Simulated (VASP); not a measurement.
All values below come from HSE06 screened hybrid, VASP's PBE PAW potentials (set 64) (plane waves; VASP).

VASP ran on this input.

File POSCAR:
```
Zn36O35P
1
    4.9323206973    -8.5430314063     0.0000000000
    4.9323206973     8.5430314063     0.0000000000
    0.0000000000     0.0000000000    10.5847754337
Zn O P
36 35 1
Direct
  0.2231238832   0.1112739922   0.2481029679
  0.1096484506   0.2214714180   0.0031846696
  0.2163703036   0.1089311844   0.7542517526
  0.1095765024   0.2212991754   0.5007546705
  0.2232045147   0.4452346330   0.2480198568
  0.1115985242   0.5563715431   0.0024844625
  0.2166445812   0.4407624558   0.7540878936
  0.1120423376   0.5567272382   0.5018811471
  0.2222331051   0.7776892006   0.2503495679
  0.1116901626   0.8884796238   0.0026576612
  0.2221289101   0.7777467876   0.7525349433
  0.1120083725   0.8882466718   0.5019511001
  0.5545610790   0.1111555726   0.2480866807
  0.4431091890   0.2195787484   0.9923533341
  0.5589771049   0.1087806638   0.7542541751
  0.4293559071   0.1920145430   0.5142689456
  0.5557379973   0.4444506489   0.2206739310
  0.4431824148   0.5568433888   0.9922376686
  0.5557753734   0.4442686977   0.7483936097
  0.4295315818   0.5704072936   0.5141237207
  0.5546961738   0.7766872188   0.2480113984
  0.4436517382   0.8884716576   0.0025470397
  0.5588914638   0.7831030578   0.7541225505
  0.4430715806   0.8879290242   0.5019600356
  0.8886751962   0.1109988551   0.2509788913
  0.7784044080   0.2216040785   0.0032721351
  0.8885542955   0.1109653417   0.7515235413
  0.7783537909   0.2214162390   0.5006923571
  0.8889933092   0.4454801391   0.2480514361
  0.7806504356   0.5570036504   0.9922364504
  0.8912184142   0.4408037965   0.7541718461
  0.8083136867   0.5706288952   0.5143261524
  0.8888668125   0.7768331832   0.2480805059
  0.7784594569   0.8901918827   0.0031143042
  0.8911876982   0.7835840992   0.7542207283
  0.7785073088   0.8901420995   0.5007179976
  0.2198429295   0.1081213600   0.4396452325
  0.1112513173   0.2222991014   0.1925593561
  0.2194001618   0.1098978627   0.9413799953
  0.1105876664   0.2219350806   0.6892075778
  0.2199538169   0.4448163551   0.4396700296
  0.1114882522   0.5560151346   0.1916231173
  0.2194300818   0.4427056184   0.9411965086
  0.1113224281   0.5557339571   0.6897872174
  0.2223095370   0.7776993258   0.4407897601
  0.1114336787   0.8887356767   0.1918178422
  0.2222155161   0.7776880564   0.9410689805
  0.1112690797   0.8887797474   0.6897272445
  0.5548417005   0.1079121053   0.4396893135
  0.4421742161   0.2178838065   0.1815505070
  0.5570856088   0.1099939844   0.9413471609
  0.4415996556   0.2167082727   0.6977393849
  0.4423149220   0.5575520795   0.1814438977
  0.5556680316   0.4444541135   0.9381222930
  0.4417903818   0.5580306114   0.6975830619
  0.5550516255   0.7800014318   0.4396802098
  0.4440564265   0.8886336699   0.1917276010
  0.5571454395   0.7804301463   0.9412132656
  0.4441543010   0.8885910905   0.6897480416
  0.8887366195   0.1109362973   0.4404102674
  0.7774705403   0.2224244700   0.1926459583
  0.8888192048   0.1111147520   0.9404421186
  0.7777515978   0.2220406085   0.6891438526
  0.8920565465   0.4449606316   0.4396524838
  0.7822853518   0.5578582647   0.1814174357
  0.8901800205   0.4429108754   0.9412608707
  0.7834069680   0.5583692840   0.6978051656
  0.8919892238   0.7802521837   0.4396909780
  0.7775201752   0.8884432161   0.1925339439
  0.8902785224   0.7806283681   0.9412948501
  0.7777722225   0.8889881643   0.6891433479
  0.5558721686   0.4444765973   0.4357770003
```

File KPOINTS:
```
Automatic mesh
0
G
1 1 1
```

**INCAR**
```
SYSTEM=Zn36O35P
PREC=Normal; ENCUT=400; LREAL=Auto
LASPH=.TRUE.; ISYM=0; NELECT=645.0
EDIFF=1E-5; NELM=50; NELMIN=4
ALGO=Normal; LMAXMIX=4
ISMEAR=0; SIGMA=0.05
GGA=PE; LHFCALC=.TRUE.; AEXX=0.25
HFSCREEN=0.2; PRECFOCK=Fast
ISPIN=2; MAGMOM=72*0.0139; NUPDOWN=1
ISIF=0
LWAVE=.FALSE.; LCHARG=.FALSE.; LORBIT=10
```

POTCAR, in this order: Zn O P (PBE.64 set). Program: vasp_gam. Read from the step before: WAVECAR.

Output

**OUTCAR**
```
 ion  position               nearest neighbor table
   1  0.223  0.111  0.248-  46 1.99  38 1.99  50 2.00  37 2.03
   2  0.110  0.221  0.003-  62 2.00  43 2.00  39 2.00  38 2.00
   3  0.216  0.109  0.754-  39 1.98  40 1.99  48 2.00  52 2.02
   4  0.110  0.221  0.501-  60 1.99  40 1.99  37 2.02  41 2.02
   5  0.223  0.445  0.248-  42 1.99  38 1.99  53 2.00  41 2.03
   6  0.112  0.556  0.002-  47 2.00  66 2.00  43 2.00  42 2.00
   7  0.217  0.441  0.754-  43 1.98  40 1.99  44 2.00  55 2.01
   8  0.112  0.557  0.502-  44 1.99  41 1.99  64 1.99  45 2.00
   9  0.222  0.778  0.250-  42 1.99  46 1.99  57 1.99  45 2.02
  10  0.112  0.888  0.003-  39 2.00  47 2.00  70 2.00  46 2.00
  11  0.222  0.778  0.753-  47 2.00  48 2.01  44 2.01  59 2.01
  12  0.112  0.888  0.502-  48 1.99  37 1.99  68 1.99  45 1.99
  13  0.555  0.111  0.248-  57 1.99  61 1.99  50 2.00  49 2.03
  14  0.443  0.220  0.992-  51 1.98  39 1.99  50 2.00  54 2.01
  15  0.559  0.109  0.754-  51 1.98  63 1.99  59 2.00  52 2.02
  16  0.429  0.192  0.514-  52 1.95  37 1.97  49 1.97  72 2.31
  17  0.556  0.444  0.221-  53 1.98  50 1.98  65 1.98  72 2.28
  18  0.443  0.557  0.992-  58 1.99  43 1.99  53 2.00  54 2.00
  19  0.556  0.444  0.748-  54 2.01  52 2.02  67 2.02  55 2.02
  20  0.430  0.570  0.514-  55 1.95  41 1.97  56 1.97  72 2.31
  21  0.555  0.777  0.248-  69 1.99  57 1.99  53 2.00  56 2.03
  22  0.444  0.888  0.003-  51 2.00  47 2.00  58 2.00  57 2.00
  23  0.559  0.783  0.754-  58 1.98  71 1.99  59 2.00  55 2.01
  24  0.443  0.888  0.502-  59 1.99  56 1.99  49 1.99  45 1.99
...
```

File OSZICAR:
```
       N       E                     dE             d eps       ncg     rms          rms(c)
DAV:   1    -0.405295085029E+03   -0.40530E+03   -0.25135E+01  1920   0.434E+01    0.110E+01
DAV:   2    -0.404871637991E+03    0.42345E+00   -0.12728E+01  1962   0.156E+01    0.396E+00
DAV:   3    -0.404899784325E+03   -0.28146E-01   -0.18029E+00  1986   0.519E+00    0.227E+00
DAV:   4    -0.404937520440E+03   -0.37736E-01   -0.34872E-01  1896   0.166E+00    0.126E+00
DAV:   5    -0.404931453979E+03    0.60665E-02   -0.75531E-02  1932   0.917E-01    0.763E-01
DAV:   6    -0.404928603310E+03    0.28507E-02   -0.24005E-02  1806   0.375E-01    0.444E-01
DAV:   7    -0.404928632485E+03   -0.29175E-04   -0.59981E-03  2193   0.333E-01    0.272E-01
DAV:   8    -0.404928477813E+03    0.15467E-03   -0.19575E-03  1788   0.144E-01    0.168E-01
DAV:   9    -0.404928383171E+03    0.94642E-04   -0.58601E-04  1878   0.959E-02    0.103E-01
DAV:  10    -0.404928403193E+03   -0.20021E-04   -0.42789E-04  1815   0.598E-02    0.666E-02
DAV:  11    -0.404928395680E+03    0.75125E-05   -0.89831E-05  1896   0.433E-02
   1 F= -.40492840E+03 E0= -.40492840E+03  d E =-.559289E-12  mag=     1.0000
```

OUTCAR:
```
------------------------ aborting loop because EDIFF is reached ----------------------------------------
  volume of cell :      892.02
      direct lattice vectors                 reciprocal lattice vectors
     4.932320697 -8.543031406  0.000000000     0.101372159 -0.058527234  0.000000000
     4.932320697  8.543031406  0.000000000     0.101372159  0.058527234  0.000000000
     0.000000000  0.000000000 10.584775434     0.000000000  0.000000000  0.094475316
  FREE ENERGIE OF THE ION-ELECTRON SYSTEM (eV)
  ---------------------------------------------------
  free  energy   TOTEN  =      -404.9283956801 eV

  energy  without entropy=     -404.9283956801  energy(sigma->0) =     -404.92839568

  exchange ACFDT corr.  =         0.00000000  see jH, gK, PRB 81, 115126

 total charge

# of ion       s       p       d       tot
------------------------------------------
    1        0.401   0.443   9.921  10.765
    2        0.404   0.448   9.923  10.774
    3        0.409   0.453   9.922  10.784
    4        0.400   0.440   9.920  10.760
    5        0.401   0.442   9.921  10.764
    6        0.405   0.449   9.923  10.777
    7        0.409   0.454   9.922  10.785
    8        0.416   0.461   9.918  10.795
    9        0.405   0.450   9.924  10.780
   10        0.405   0.449   9.923  10.777
   11        0.401   0.441   9.921  10.763
   12        0.416   0.462   9.918  10.796
   13        0.401   0.442   9.921  10.764
   14        0.409   0.455   9.924  10.788
   15        0.408   0.453   9.922  10.784
   16        0.477   0.507   9.877  10.861
   17        0.472   0.502   9.871  10.845
   18        0.409   0.455   9.924  10.788
   19        0.395   0.428   9.917  10.740
   20        0.477   0.508   9.877  10.862
   21        0.401   0.442   9.921  10.764
   22        0.404   0.448   9.923  10.775
   23        0.409   0.454   9.923  10.785
   24        0.416   0.462   9.918  10.796
   25        0.403   0.447   9.923  10.774
   26        0.404   0.447   9.922  10.773
   27        0.403   0.443   9.921  10.767
   28        0.400   0.440   9.920  10.760
   29        0.401   0.442   9.921  10.764
   30        0.409   0.455   9.924  10.788
   31        0.409   0.454   9.922  10.785
   32        0.477   0.507   9.877  10.860
   33        0.401   0.442   9.921  10.764
   34        0.404   0.447   9.922  10.773
   35        0.409   0.454   9.922  10.785
   36        0.400   0.441   9.920  10.761
   37        1.577   3.475   0.000   5.051
   38        1.570   3.495   0.000   5.065
   39        1.571   3.497   0.000   5.068
   40        1.570   3.495   0.000   5.065
   41        1.577   3.475   0.000   5.051
   42        1.570   3.497   0.000   5.067
   43        1.571   3.497   0.000   5.068
   44        1.571   3.493   0.000   5.064
   45        1.572   3.492   0.000   5.064
   46        1.570   3.497   0.000   5.067
   47        1.570   3.494   0.000   5.064
   48        1.571   3.493   0.000   5.064
   49        1.577   3.474   0.000   5.051
   50        1.575   3.482   0.000   5.057
   51        1.571   3.497   0.000   5.068
   52        1.575   3.482   0.000   5.058
   53        1.575   3.482   0.000   5.057
   54        1.571   3.491   0.000   5.062
   55        1.575   3.483   0.000   5.058
   56        1.577   3.474   0.000   5.051
   57        1.570   3.497   0.000   5.067
   58        1.571   3.497   0.000   5.068
   59        1.571   3.493   0.000   5.064
   60        1.570   3.497   0.000   5.067
   61        1.570   3.495   0.000   5.065
   62        1.570   3.493   0.000   5.063
   63        1.570   3.495   0.000   5.065
   64        1.577   3.474   0.000   5.051
   65        1.575   3.482   0.000   5.057
   66        1.571   3.497   0.000   5.068
   67        1.576   3.482   0.000   5.058
   68        1.577   3.474   0.000   5.051
   69        1.570   3.495   0.000   5.065
   70        1.571   3.497   0.000   5.068
   71        1.570   3.494   0.000   5.065
   72        1.084   1.407   0.000   2.491
--------------------------------------------------
tot         70.989 139.902 356.989 567.880

 magnetization (x)

# of ion       s       p       d       tot
------------------------------------------
    1       -0.000  -0.000  -0.000  -0.001
    2        0.000   0.000  -0.001  -0.001
    3        0.001   0.000  -0.003  -0.002
    4       -0.001  -0.002   0.001  -0.002
    5       -0.000  -0.000  -0.000  -0.001
    6        0.000   0.000  -0.001  -0.001
    7        0.001   0.000  -0.003  -0.002
    8       -0.005   0.002   0.014   0.011
    9        0.000   0.000  -0.000  -0.000
   10        0.000   0.000  -0.001  -0.001
   11       -0.000  -0.000  -0.000  -0.000
   12       -0.005   0.002   0.014   0.010
   13       -0.000  -0.000  -0.000  -0.001
...
```
(Selected blocks of OUTCAR.)

OUTCAR:
```
 val. band max:       -0.1674289642   @ k =   0.0000   0.0000   0.0000

 cond. band min:       0.4186976177   @ k =   0.0000   0.0000   0.0000


 Fermi energy:         0.0802513628

 spin component 1

 k-point     1 :       0.0000    0.0000    0.0000
  band No.  band energies     occupation
      1     -19.6249      1.00000
      2     -19.3699      1.00000
      3     -19.3689      1.00000
      4     -19.3403      1.00000
      5     -19.3394      1.00000
      6     -19.2323      1.00000
      7     -19.1617      1.00000
      8     -19.1567      1.00000
      9     -19.0021      1.00000
     10     -19.0014      1.00000
     11     -18.9302      1.00000
     12     -18.9281      1.00000
     13     -18.9234      1.00000
     14     -18.8587      1.00000
     15     -18.7669      1.00000
     16     -18.7490      1.00000
     17     -18.7468      1.00000
     18     -18.7346      1.00000
     19     -18.6566      1.00000
     20     -18.6329      1.00000
     21     -18.6283      1.00000
     22     -18.6270      1.00000
     23     -18.5982      1.00000
     24     -18.5978      1.00000
     25     -18.5908      1.00000
     26     -18.5210      1.00000
     27     -18.5191      1.00000
     28     -18.5158      1.00000
     29     -18.4688      1.00000
     30     -18.4674      1.00000
     31     -18.4550      1.00000
     32     -18.4531      1.00000
     33     -18.4458      1.00000
     34     -18.3805      1.00000
     35     -18.3546      1.00000
     36     -11.8835      1.00000
     37      -7.6893      1.00000
     38      -7.6874      1.00000
     39      -7.5475      1.00000
     40      -7.5072      1.00000
     41      -7.5057      1.00000
     42      -7.4799      1.00000
     43      -7.4035      1.00000
     44      -7.4027      1.00000
     45      -7.3811      1.00000
     46      -7.3802      1.00000
     47      -7.3465      1.00000
     48      -7.3362      1.00000
     49      -7.3259      1.00000
...
```

The cell is charged, with a uniform compensating background. The supercell is sampled at Γ alone, which is coarse: total energies, pressure and levels can be off, energies of defects by several tenths of an eV.

The cell is a supercell with a defect, built from ZnO (wurtzite): P_O, charge +2. NUPDOWN=1 holds the cell at one net unpaired electron. The state with three unpaired electrons, which may lie lower for a phosphorus p shell left half-filled, isn't tested here, so the energy and levels may not be those of the ground state. The cell's shape comes from a PBE relaxation.
